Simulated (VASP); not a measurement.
OSZICAR of a VASP run on CuI (zinc blende):

**OSZICAR**
```
       N       E                     dE             d eps       ncg     rms          rms(c)
DAV:   1     0.113091021123E+03    0.11309E+03   -0.84811E+03   928   0.172E+03
DAV:   2     0.200065965283E+01   -0.11109E+03   -0.10539E+03   935   0.293E+02
DAV:   3    -0.598912976666E+01   -0.79898E+01   -0.78919E+01  1241   0.918E+01
DAV:   4    -0.621918225796E+01   -0.23005E+00   -0.22995E+00  1175   0.136E+01
DAV:   5    -0.622489082153E+01   -0.57086E-02   -0.57084E-02  1296   0.212E+00    0.101E+01
DAV:   6    -0.594085886878E+01    0.28403E+00   -0.80314E+00   965   0.104E+02    0.645E+00
DAV:   7    -0.556524745984E+01    0.37561E+00   -0.19223E+00  1080   0.594E+01    0.370E+00
DAV:   8    -0.554532988017E+01    0.19918E-01   -0.89895E-02  1407   0.433E+00    0.681E-01
DAV:   9    -0.553707922110E+01    0.82507E-02   -0.31433E-02  1085   0.717E+00    0.185E-01
DAV:  10    -0.553723198217E+01   -0.15276E-03   -0.16806E-03  1000   0.382E-01    0.813E-02
DAV:  11    -0.553720403612E+01    0.27946E-04   -0.39281E-04  1221   0.757E-01    0.235E-02
DAV:  12    -0.553719575138E+01    0.82847E-05   -0.45298E-05  1395   0.218E-01    0.171E-02
DAV:  13    -0.553719520700E+01    0.54438E-06   -0.81174E-06  1363   0.972E-02
   1 F= 0.45558073E+01 E0= 0.45558073E+01  d E =0.455581E+01
```

Task: Which electronic solver shows in the log?

Result: It is blocked Davidson (ALGO = Normal, or the opening steps of other solvers). The INCAR had ALGO = Normal.

Task: Can the final energy be trusted as converged?

Result: The run converged. It stopped with EDIFF = 1E-6, NELM = 100, NSW = 40 and EDIFFG = -0.02 after 1 ionic step (LDA (Ceperley-Alder, Perdew-Zunger), plane waves, VASP's LDA PAW potentials (set 64)).

The compound is CuI in the zinc blende structure. This run relaxes it under an external pressure of 45 GPa, with the zinc blende symmetry kept. F in the last line is therefore the enthalpy, which includes the pV term; the energy itself is the -5.537 eV of the last DAV line.
